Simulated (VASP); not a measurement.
Output of a VASP run:

OSZICAR:
```
...
DAV:  12    -0.568937407915E+02   -0.36655E-04   -0.15315E-05   317   0.361E-02    0.169E-03
DAV:  13    -0.568937482003E+02   -0.74087E-05   -0.10103E-05   280   0.313E-02    0.812E-04
DAV:  14    -0.568937426211E+02    0.55792E-05   -0.61381E-06   272   0.261E-02    0.764E-04
DAV:  15    -0.568937482059E+02   -0.55848E-05   -0.51029E-06   272   0.244E-02    0.358E-04
DAV:  16    -0.568937489860E+02   -0.78005E-06   -0.21875E-06   208   0.134E-02
   3 F= -.56893749E+02 E0= -.56893749E+02  d E =-.111772E-01
       N       E                     dE             d eps       ncg     rms          rms(c)
DAV:   1    -0.569009285381E+02   -0.71803E-02   -0.65533E-01   272   0.565E+00    0.556E-01
DAV:   2    -0.569038358225E+02   -0.29073E-02   -0.45546E-02   280   0.136E+00    0.338E-01
DAV:   3    -0.568992183501E+02    0.46175E-02   -0.84043E-03   272   0.726E-01    0.138E-01
DAV:   4    -0.568983749384E+02    0.84341E-03   -0.23639E-03   312   0.299E-01    0.591E-02
DAV:   5    -0.568986722973E+02   -0.29736E-03   -0.32954E-04   291   0.129E-01    0.156E-02
DAV:   6    -0.568985462215E+02    0.12608E-03   -0.80047E-05   272   0.699E-02    0.841E-03
DAV:   7    -0.568988066075E+02   -0.26039E-03   -0.10982E-04   272   0.826E-02    0.501E-03
DAV:   8    -0.568988535272E+02   -0.46920E-04   -0.35986E-05   272   0.529E-02    0.356E-03
DAV:   9    -0.568989086018E+02   -0.55075E-04   -0.20408E-05   272   0.406E-02    0.258E-03
DAV:  10    -0.568989543986E+02   -0.45797E-04   -0.38388E-05   272   0.488E-02    0.991E-04
DAV:  11    -0.568989562777E+02   -0.18791E-05   -0.85298E-06   272   0.294E-02    0.812E-04
DAV:  12    -0.568989612154E+02   -0.49378E-05   -0.28552E-06   206   0.188E-02    0.638E-04
DAV:  13    -0.568989660098E+02   -0.47944E-05   -0.16279E-06   217   0.136E-02    0.245E-04
DAV:  14    -0.568989648796E+02    0.11302E-05   -0.12072E-06   204   0.123E-02    0.221E-04
DAV:  15    -0.568989662591E+02   -0.13794E-05   -0.83532E-07   204   0.978E-03    0.154E-04
DAV:  16    -0.568989667093E+02   -0.45025E-06   -0.25003E-07   188   0.472E-03
   4 F= -.56898967E+02 E0= -.56898967E+02  d E =-.521772E-02
       N       E                     dE             d eps       ncg     rms          rms(c)
DAV:   1    -0.569023269626E+02   -0.33607E-02   -0.65259E-01   272   0.564E+00    0.551E-01
DAV:   2    -0.569052633037E+02   -0.29363E-02   -0.45765E-02   280   0.136E+00    0.333E-01
DAV:   3    -0.569007007997E+02    0.45625E-02   -0.85923E-03   272   0.729E-01    0.136E-01
DAV:   4    -0.568997792977E+02    0.92150E-03   -0.24183E-03   304   0.300E-01    0.596E-02
DAV:   5    -0.569000713130E+02   -0.29202E-03   -0.33924E-04   291   0.130E-01    0.157E-02
DAV:   6    -0.568999423445E+02    0.12897E-03   -0.85201E-05   272   0.713E-02    0.857E-03
DAV:   7    -0.569001976037E+02   -0.25526E-03   -0.11256E-04   272   0.832E-02    0.501E-03
DAV:   8    -0.569002405235E+02   -0.42920E-04   -0.36359E-05   272   0.529E-02    0.347E-03
DAV:   9    -0.569002884638E+02   -0.47940E-04   -0.20225E-05   272   0.409E-02    0.256E-03
DAV:  10    -0.569003384333E+02   -0.49969E-04   -0.37195E-05   272   0.478E-02    0.972E-04
DAV:  11    -0.569003400719E+02   -0.16385E-05   -0.85655E-06   272   0.292E-02    0.880E-04
DAV:  12    -0.569003438844E+02   -0.38126E-05   -0.30126E-06   207   0.193E-02    0.579E-04
DAV:  13    -0.569003488951E+02   -0.50107E-05   -0.14823E-06   224   0.129E-02    0.240E-04
DAV:  14    -0.569003487054E+02    0.18977E-06   -0.86159E-07   204   0.101E-02
   5 F= -.56900349E+02 E0= -.56900349E+02  d E =-.659972E-02
```

### OUTCAR
```
------------------------ aborting loop because EDIFF is reached ----------------------------------------
  FORCE on cell =-STRESS in cart. coord.  units (eV):
  Direction    XX          YY          ZZ          XY          YZ          ZX
  --------------------------------------------------------------------------------------
  Total       -0.1394902     -0.1394902     -0.1516804      0.0000000     -0.0000000     -0.0000000
  in kB       -1.2139473     -1.2139472     -1.3200360      0.0000000     -0.0000000     -0.0000000
  external PRESSURE =      -1.2493102 kB  Pullay stress =       0.0000000 kB
  volume of cell :      184.10
      direct lattice vectors                 reciprocal lattice vectors
     3.320872800 -0.000000000 -0.000000000     0.301125656  0.173854983 -0.000000000
    -1.660436400  2.875960134  0.000000000     0.000000000  0.347709966 -0.000000000
     0.000000000  0.000000000 19.276103695     0.000000000  0.000000000  0.051877704
 POSITION                                       TOTAL-FORCE (eV/Angst)
 -----------------------------------------------------------------------------------
      1.66044      0.95865      9.63805        -0.000000      0.000000      0.000000
     -0.00000      1.91731      7.98214         0.000000     -0.000000      0.018654
     -0.00000      1.91731     11.29397         0.000000      0.000000     -0.018654
 -----------------------------------------------------------------------------------
    total drift:                               -0.002060      0.001190      0.000000
  FREE ENERGIE OF THE ION-ELECTRON SYSTEM (eV)
  ---------------------------------------------------
  free  energy   TOTEN  =       -56.9003487054 eV

  energy  without entropy=      -56.9003487054  energy(sigma->0) =      -56.90034871

 reached required accuracy - stopping structural energy minimisation
```
(Selected blocks of OUTCAR.)

**POSCAR**
```
MoSe2
1
    3.2744867533     0.0000000000     0.0000000000
   -1.6372433767     2.8357886504    -0.0000000000
   -0.0000000000    -0.0000000000    19.8260984676
Mo Se
1 2
Direct
  0.6666670000   0.3333330000   0.5000000000
  0.3333330000   0.6666670000   0.4160743567
  0.3333330000   0.6666670000   0.5839256433
```

Reconstruct the remaining input files.

One answer among several that fit: the input of the run itself, r2SCAN meta-GGA, plane waves, VASP's PBE PAW potentials (set 64).

INCAR:
```
ALGO = Normal
EDIFF = 1E-6
EDIFFG = -0.02
ENCUT = 400
IBRION = 2
ISIF = 4
ISMEAR = 0
LASPH = .TRUE.
LCHARG = .FALSE.
LMAXMIX = 4
LMIXTAU = .TRUE.
LREAL = .FALSE.
LWAVE = .FALSE.
METAGGA = R2SCAN
NELM = 100
NSW = 60
PREC = Accurate
SIGMA = 0.05
SYSTEM = MoSe2
```

KPOINTS:
```
Automatic mesh
0
Gamma
7 7 1
0 0 0
```

POTCAR, in this order: Mo_sv Se (PBE.64 set). Program: vasp_std.

The cell holds a wide vacuum, so values per volume refer to the whole cell.

The cell is a sheet with vacuum, built from a generated structure.
